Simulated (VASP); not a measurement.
Method: r2SCAN meta-GGA, VASP's PBE PAW potentials (set 64) (plane waves; VASP).

The input files of a VASP run:

### KPOINTS
```
Automatic mesh
0
Gamma
9 9 4
0 0 0
```

**INCAR**
```
SYSTEM = RhSe
PREC = Accurate; ENCUT = 400; LREAL = .FALSE.
LASPH = .TRUE.
EDIFF = 1E-6; NELM = 100; ALGO = Normal
LMAXMIX = 4; LMIXTAU = .TRUE.
ISMEAR = 1; SIGMA = 0.1
METAGGA = R2SCAN
IBRION = 2; NSW = 60; ISIF = 3
EDIFFG = -0.02
LWAVE = .FALSE.; LCHARG = .FALSE.
```

### POSCAR
```
RhSe
1
    3.7774409910     0.0000000000    -0.0000000000
   -1.8887204955     3.2713598274    -0.0000000000
   -0.0000000000     0.0000000000     6.6442153083
Rh Se
2 2
Direct
  0.3333330000   0.6666670000   0.0070479584
  0.6666670000   0.3333330000   0.5070479584
  0.3333330000   0.6666670000   0.3679520416
  0.6666670000   0.3333330000   0.8679520416
```

POTCAR, in this order: Rh_pv Se (PBE.64 set). Program: vasp_std.

Problem. Predict the energy per atom (σ→0), volume per atom, band gap (on the k-mesh).

Solution. 
```
Property                                                     Value
------------------------  ----------------------------------------
energy per atom (σ→0)                              -19.387 eV/atom
band gap (on the k-mesh)  none (metal, semimetal or under 0.01 eV)
volume per atom                                     20.27 Å^3/atom
```

File OSZICAR:
```
...
DAV:   2    -0.775500922965E+02    0.93467E-03   -0.60661E-03  1830   0.723E-01    0.868E-02
DAV:   3    -0.775499294713E+02    0.16283E-03   -0.50248E-04  1810   0.200E-01    0.372E-02
DAV:   4    -0.775499134053E+02    0.16066E-04   -0.22318E-04  1893   0.777E-02    0.138E-02
DAV:   5    -0.775499158168E+02   -0.24115E-05   -0.27874E-05  1866   0.349E-02    0.775E-03
DAV:   6    -0.775499182589E+02   -0.24421E-05   -0.12148E-05  1875   0.229E-02    0.455E-03
DAV:   7    -0.775499215058E+02   -0.32469E-05   -0.43052E-06  1553   0.144E-02    0.923E-04
DAV:   8    -0.775499217062E+02   -0.20040E-06   -0.10554E-06   950   0.690E-03
  19 F= -.77549922E+02 E0= -.77549570E+02  d E =-.720126E-04
```

The structure was generated: RhSe was put into the wurtzite type (P6_3mc), which need not be its known phase. This run relaxes it. Symmetry was kept, so distortions that lower it aren't found. The start is the result of an earlier pass.
